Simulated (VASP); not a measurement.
Computed with r2SCAN meta-GGA, VASP's PBE PAW potentials (set 64) (plane waves; VASP).

Input for VASP

**POSCAR**
```
H2S
1
    0.0000000000     2.2776665479     2.2776665479
    2.2776665479     0.0000000000     2.2776665479
    2.2776665479     2.2776665479    -0.0000000000
H S
2 1
Direct
  0.2500000000   0.2500000000   0.2500000000
  0.7500000000   0.7500000000   0.7500000000
  0.0000000000   0.0000000000   0.0000000000
```

**INCAR**
```
SYSTEM = H2S
PREC = Accurate; ENCUT = 400; LREAL = F
LASPH = T
EDIFF = 1E-6; NELM = 100; ALGO = Normal
LMIXTAU = T
ISMEAR = 1; SIGMA = 0.1
METAGGA = R2SCAN
IBRION = 2; NSW = 60; ISIF = 3
EDIFFG = -0.02
LWAVE = F; LCHARG = F
```

File KPOINTS:
```
Automatic mesh
0
Gamma
10 10 10
0 0 0
```

POTCAR, in this order: H S (PBE.64 set). Program: vasp_std.

The run wrote:

**OSZICAR**
```
       N       E                     dE             d eps       ncg     rms          rms(c)
DAV:   1    -0.554008659525E+00   -0.55401E+00   -0.33476E+03   784   0.694E+02
DAV:   2    -0.140575213569E+02   -0.13504E+02   -0.13297E+02  1144   0.842E+01
DAV:   3    -0.142951547372E+02   -0.23763E+00   -0.23299E+00   880   0.128E+01
DAV:   4    -0.142958611228E+02   -0.70639E-03   -0.70646E-03  1224   0.693E-01
DAV:   5    -0.142958617451E+02   -0.62229E-06   -0.62154E-06   952   0.145E-02    0.821E+00
DAV:   6    -0.120847389240E+02    0.22111E+01   -0.37502E-01   864   0.537E+00    0.545E+00
DAV:   7    -0.137653850942E+02   -0.16806E+01   -0.45463E-01   832   0.586E+00    0.128E+00
DAV:   8    -0.122692539373E+02    0.14961E+01   -0.29298E-01   856   0.533E+00    0.342E-01
DAV:   9    -0.122726350605E+02   -0.33811E-02   -0.29264E-03   880   0.592E-01    0.110E-01
DAV:  10    -0.122688614318E+02    0.37736E-02   -0.20478E-03   808   0.464E-01    0.288E-01
DAV:  11    -0.122692276950E+02   -0.36626E-03   -0.41169E-03   768   0.732E-01    0.309E-01
DAV:  12    -0.122729192023E+02   -0.36915E-02   -0.16920E-03   768   0.451E-01    0.122E-01
DAV:  13    -0.122729111805E+02    0.80219E-05   -0.20917E-05  1176   0.488E-02    0.107E-01
DAV:  14    -0.122729267144E+02   -0.15534E-04   -0.40163E-06   792   0.176E-02    0.103E-01
DAV:  15    -0.122729209711E+02    0.57433E-05   -0.12767E-05   912   0.348E-02    0.176E-02
DAV:  16    -0.122729337963E+02   -0.12825E-04   -0.15999E-06   752   0.158E-02    0.113E-02
DAV:  17    -0.122729272517E+02    0.65446E-05   -0.11398E-06   424   0.827E-03    0.556E-03
DAV:  18    -0.122729327350E+02   -0.54833E-05   -0.11547E-06   400   0.108E-02    0.568E-03
DAV:  19    -0.122729321026E+02    0.63242E-06   -0.76286E-08   400   0.321E-03
   1 F= -.12272932E+02 E0= -.12273076E+02  d E =-.122729E+02
       N       E                     dE             d eps       ncg     rms          rms(c)
DAV:   1    -0.122732394193E+02   -0.30668E-03   -0.54286E-03   752   0.510E-01    0.116E-01
DAV:   2    -0.122730835341E+02    0.15589E-03   -0.48068E-04   776   0.143E-01    0.452E-02
DAV:   3    -0.122730785475E+02    0.49866E-05   -0.18711E-04   872   0.950E-02    0.143E-02
DAV:   4    -0.122730838771E+02   -0.53296E-05   -0.14395E-05   776   0.383E-02    0.810E-03
DAV:   5    -0.122730775973E+02    0.62798E-05   -0.31816E-06   784   0.166E-02    0.312E-03
DAV:   6    -0.122730845612E+02   -0.69639E-05   -0.98574E-07   440   0.964E-03    0.114E-03
DAV:   7    -0.122730775909E+02    0.69703E-05   -0.51178E-07   400   0.834E-03    0.142E-03
DAV:   8    -0.122730816253E+02   -0.40345E-05   -0.26249E-07   400   0.544E-03    0.559E-04
DAV:   9    -0.122730806496E+02    0.97576E-06   -0.17392E-08   400   0.125E-03
   2 F= -.12273081E+02 E0= -.12273239E+02  d E =-.148547E-03
```

### OUTCAR
```
------------------------ aborting loop because EDIFF is reached ----------------------------------------
  FORCE on cell =-STRESS in cart. coord.  units (eV):
  Direction    XX          YY          ZZ          XY          YZ          ZX
  --------------------------------------------------------------------------------------
  Total        0.0199777      0.0199777      0.0199777     -0.0000000     -0.0000000     -0.0000000
  in kB        1.3499114      1.3499114      1.3499114     -0.0000000     -0.0000000     -0.0000000
  external PRESSURE =       1.3499114 kB  Pullay stress =       0.0000000 kB
  volume of cell :       23.71
      direct lattice vectors                 reciprocal lattice vectors
    -0.000000000  2.280203518  2.280203518    -0.219278672  0.219278672  0.219278672
     2.280203518  0.000000000  2.280203518     0.219278672 -0.219278672  0.219278672
     2.280203518  2.280203518  0.000000000     0.219278672  0.219278672 -0.219278672
 POSITION                                       TOTAL-FORCE (eV/Angst)
 -----------------------------------------------------------------------------------
      1.14010      1.14010      1.14010        -0.000000     -0.000000     -0.000000
      3.42031      3.42031      3.42031         0.000000      0.000000      0.000000
      4.56041      2.28020      2.28020        -0.000000      0.000000     -0.000000
 -----------------------------------------------------------------------------------
    total drift:                               -0.000000     -0.000000     -0.000000
  FREE ENERGIE OF THE ION-ELECTRON SYSTEM (eV)
  ---------------------------------------------------
  free  energy   TOTEN  =       -12.2730806496 eV

  energy  without entropy=      -12.2735557263  energy(sigma->0) =      -12.27323901

 reached required accuracy - stopping structural energy minimisation
```
(Selected blocks of OUTCAR.)

File CONTCAR:
```
H2S
   1.00000000000000
    -0.0000000000000000    2.2802035179819176    2.2802035179819176
     2.2802035179819176    0.0000000000000000    2.2802035179819176
     2.2802035179819176    2.2802035179819176    0.0000000000000000
  H               S
     2     1
Direct
     0.2500000000000000    0.2500000000000000    0.2500000000000000
     0.7500000000000000    0.7500000000000000    0.7500000000000000
     0.0000000000000000    1.0000000000000000    1.0000000000000000
```

**OUTCAR**
```
 val. band max:        4.8508489223   @ k =  -0.2000   0.2000   0.0000

 cond. band min:       5.0705999615   @ k =   0.2000   0.0000   0.0000


 Fermi energy:         5.0160288873

 k-point     1 :       0.0000    0.0000    0.0000
  band No.  band energies     occupation
      1     -11.9356      2.00000
      2       5.4666     -0.00000
      3       5.4666     -0.00000
      4       5.4666     -0.00000
      5       6.8525     -0.00000
      6       8.5432      0.00000
      7      14.1515      0.00000
      8      14.1515      0.00000

 k-point     2 :       0.1000    0.0000    0.0000
  band No.  band energies     occupation
      1     -11.7538      2.00000
      2       4.0161      2.00000
      3       5.3485     -0.00003
      4       5.3485     -0.00003
      5       6.4173     -0.00000
      6       9.4762      0.00000
      7      14.4370      0.00000
      8      14.4370      0.00000

 k-point     3 :       0.2000    0.0000    0.0000
  band No.  band energies     occupation
      1     -11.2201      2.00000
      2       1.4728      2.00000
      3       5.0706      0.21167
      4       5.0706      0.21167
      5       5.7295     -0.00000
      6      10.7846      0.00000
      7      14.9062      0.00000
      8      14.9062      0.00000

 k-point     4 :       0.3000    0.0000    0.0000
  band No.  band energies     occupation
      1     -10.3889      2.00000
      2      -1.0138      2.00000
      3       4.7753      2.00347
      4       4.7753      2.00347
      5       5.1586     -0.06163
      6      11.7460      0.00000
      7      14.7675      0.00000
      8      14.7675      0.00000

 k-point     5 :       0.4000    0.0000    0.0000
  band No.  band energies     occupation
      1      -9.4361      2.00000
      2      -3.0117      2.00000
      3       4.5658      2.00000
      4       4.5658      2.00000
      5       4.8017      2.00980
      6      12.1493      0.00000
      7      14.3484      0.00000
...
```

The structure is a hypothetical, non-molecular form of H2S: H sits on the tetrahedral sites of an fcc sulfur lattice (antifluorite), with no H2S molecules. Real solid H2S at ambient pressure is molecular and insulating. The cell was derived from an H2S entry (Fm-3m) of the Crystallography Open Database, but relaxation has shrunk it far below the entry's lattice (vector components of 2.8985 Å there, 2.2802 Å here). It is a metal in this run, so the band edges printed above don't mark a gap. Symmetry was kept, so distortions that lower it aren't found. The start is the result of an earlier pass.
